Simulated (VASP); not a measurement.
VASP ran on this input.

INCAR:
```
SYSTEM = TlBr
PREC = Accurate
ENCUT = 400
EDIFF = 1E-6
NELM = 100
ALGO = Normal
LREAL = .FALSE.
LASPH = .TRUE.
ISMEAR = 0
SIGMA = 0.05
GGA = PE
LMAXMIX = 4
LWAVE = .FALSE.
LCHARG = .FALSE.
ISIF = 2
```

KPOINTS:
```
Automatic mesh
0
Gamma
3 3 3
0 0 0
```

File POSCAR:
```
TlBr
1
    7.6907010600     0.0000000000     0.0000000000
    0.0000000000     7.6907010600     0.0000000000
    0.0000000000     0.0000000000     7.6907010600
Tl Br
1 1
Direct
  0.0000000000   0.0000000000   0.0000000000
  0.5000000000   0.5000000000   0.5000000000
```

POTCAR, in this order: Tl_d Br (PBE.64 set). Program: vasp_std.

Task: Does this input run properly? What does VASP do?

Result: There is a fault: the lattice was typed in bohr, and VASP reads ångström. The run ends without an error. Against the sound run, the energy per atom (σ→0) increases by 1.510 eV/atom; the pressure falls by 0.09 GPa; the band gap falls by 2.36 eV; the volume grows by 570 %.

standard output:
```
 POSCAR found type information on POSCAR TlBr
 POSCAR found :  2 types and       2 ions
 Reading from existing POTCAR
 Reading from existing POTCAR
 LDA part: xc-table for (Slater+PW92), standard interpolation
 POSCAR, INCAR and KPOINTS ok, starting setup
 WAVECAR not read
 entering main loop
       N       E                     dE             d eps       ncg     rms          rms(c)
DAV:   1     0.118110961597E+03    0.11811E+03   -0.55518E+03   120   0.762E+02
DAV:   2     0.522855895644E+01   -0.11288E+03   -0.11073E+03   192   0.174E+02
DAV:   3    -0.534297720414E+01   -0.10572E+02   -0.10562E+02   112   0.524E+01
DAV:   4    -0.552468073501E+01   -0.18170E+00   -0.18170E+00   118   0.720E+00
DAV:   5    -0.552691108311E+01   -0.22303E-02   -0.22303E-02   118   0.861E-01    0.298E+00
DAV:   6    -0.392908756627E+01    0.15978E+01   -0.13389E+00   124   0.392E+00    0.195E+00
DAV:   7    -0.266485987690E+01    0.12642E+01   -0.12700E+00   130   0.356E+00    0.132E+00
DAV:   8    -0.274856514774E+01   -0.83705E-01   -0.29286E+00   118   0.228E+00    0.100E+01
DAV:   9    -0.421900178878E+01   -0.14704E+01   -0.69503E+01   178   0.109E+01    0.193E+00
DAV:  10    -0.456695101636E+01   -0.34795E+00   -0.15866E+00   112   0.367E+00    0.261E+00
DAV:  11    -0.372114546797E+01    0.84581E+00   -0.33505E-01   124   0.190E+00    0.189E+00
DAV:  12    -0.352127721060E+01    0.19987E+00   -0.29439E-02   132   0.493E-01    0.173E+00
DAV:  13    -0.348211023971E+01    0.39167E-01   -0.11728E-02   112   0.471E-01    0.186E+00
DAV:  14    -0.309881306828E+01    0.38330E+00   -0.12090E-01   118   0.106E+00    0.145E+00
DAV:  15    -0.316991622181E+01   -0.71103E-01   -0.51158E-03   112   0.252E-01    0.153E+00
DAV:  16    -0.265873358994E+01    0.51118E+00   -0.37714E-01   124   0.182E+00    0.820E-01
DAV:  17    -0.252693779110E+01    0.13180E+00   -0.18032E-01   134   0.964E-01    0.189E-01
DAV:  18    -0.253224013185E+01   -0.53023E-02   -0.69409E-03   112   0.171E-01    0.310E-01
DAV:  19    -0.254557499487E+01   -0.13335E-01   -0.18022E-01   124   0.452E-01    0.109E+00
DAV:  20    -0.262774294411E+01   -0.82168E-01   -0.14754E+00   140   0.151E+00    0.758E-01
DAV:  21    -0.256606536347E+01    0.61678E-01   -0.55237E-01   118   0.118E+00    0.189E+00
DAV:  22    -0.272370933149E+01   -0.15764E+00   -0.35540E+00   140   0.242E+00    0.944E-01
DAV:  23    -0.252411125454E+01    0.19960E+00   -0.30534E-01   118   0.140E+00    0.958E-02
DAV:  24    -0.254413588037E+01   -0.20025E-01   -0.73776E-02   112   0.416E-01    0.443E-01
DAV:  25    -0.252440022182E+01    0.19736E-01   -0.42940E-02   138   0.318E-01    0.697E-02
DAV:  26    -0.252791201088E+01   -0.35118E-02   -0.86374E-03   124   0.117E-01    0.219E-01
DAV:  27    -0.252408737613E+01    0.38246E-02   -0.17341E-02   118   0.164E-01    0.828E-02
DAV:  28    -0.252382926583E+01    0.25811E-03   -0.51903E-04   112   0.535E-02    0.395E-02
DAV:  29    -0.254322402619E+01   -0.19395E-01   -0.82357E-02   126   0.255E-01    0.103E+00
DAV:  30    -0.254970849673E+01   -0.64845E-02   -0.62373E-01   134   0.814E-01    0.488E-01
DAV:  31    -0.252370155510E+01    0.26007E-01   -0.70080E-02   112   0.437E-01    0.460E-02
DAV:  32    -0.252367940048E+01    0.22155E-04   -0.35539E-04   112   0.764E-02    0.243E-02
DAV:  33    -0.252378154187E+01   -0.10214E-03   -0.18826E-04   146   0.206E-02    0.543E-02
DAV:  34    -0.252370008896E+01    0.81453E-04   -0.13821E-03   132   0.393E-02    0.292E-02
DAV:  35    -0.252365778618E+01    0.42303E-04   -0.11604E-04   112   0.131E-02    0.595E-03
DAV:  36    -0.252366373064E+01   -0.59445E-05   -0.86275E-06    68   0.392E-03    0.121E-02
DAV:  37    -0.252365918443E+01    0.45462E-05   -0.38164E-06    56   0.223E-03    0.803E-03
DAV:  38    -0.252365819549E+01    0.98894E-06   -0.48310E-07    56   0.137E-03
   1 F= -.25236582E+01 E0= -.25236543E+01  d E =-.775498E-05
```

File OUTCAR:
```
------------------------ aborting loop because EDIFF is reached ----------------------------------------
  FORCE on cell =-STRESS in cart. coord.  units (eV):
  Direction    XX          YY          ZZ          XY          YZ          ZX
  --------------------------------------------------------------------------------------
  Total       -1.1661660     -1.1661660     -1.1661660     -0.0000000      0.0000000     -0.0000000
  in kB       -4.1074582     -4.1074582     -4.1074582     -0.0000000      0.0000000     -0.0000000
  external PRESSURE =      -4.1074582 kB  Pullay stress =       0.0000000 kB
  volume of cell :      454.88
      direct lattice vectors                 reciprocal lattice vectors
     7.690701060  0.000000000  0.000000000     0.130027158  0.000000000  0.000000000
     0.000000000  7.690701060  0.000000000     0.000000000  0.130027158  0.000000000
     0.000000000  0.000000000  7.690701060     0.000000000  0.000000000  0.130027158
  FREE ENERGIE OF THE ION-ELECTRON SYSTEM (eV)
  ---------------------------------------------------
  free  energy   TOTEN  =        -2.5236581955 eV

  energy  without entropy=       -2.5236504405  energy(sigma->0) =       -2.52365432
```
(Selected blocks of OUTCAR.)

To mend it, correct POSCAR, correct KPOINTS.
**POSCAR**
```
TlBr
1
    4.0698000000     0.0000000000     0.0000000000
    0.0000000000     4.0698000000     0.0000000000
    0.0000000000     0.0000000000     4.0698000000
Tl Br
1 1
Direct
  0.0000000000   0.0000000000   0.0000000000
  0.5000000000   0.5000000000   0.5000000000
```
**KPOINTS**
```
Automatic mesh
0
Gamma
5 5 5
0 0 0
```
The mended run (PBE GGA, plane waves, VASP's PBE PAW potentials (set 64)) converges, and its OSZICAR ends with
```
   1 F= -.55446053E+01 E0= -.55446053E+01  d E =-.481232E-14
```

The compound is TlBr in the CsCl type structure. The cell was not relaxed at this level.
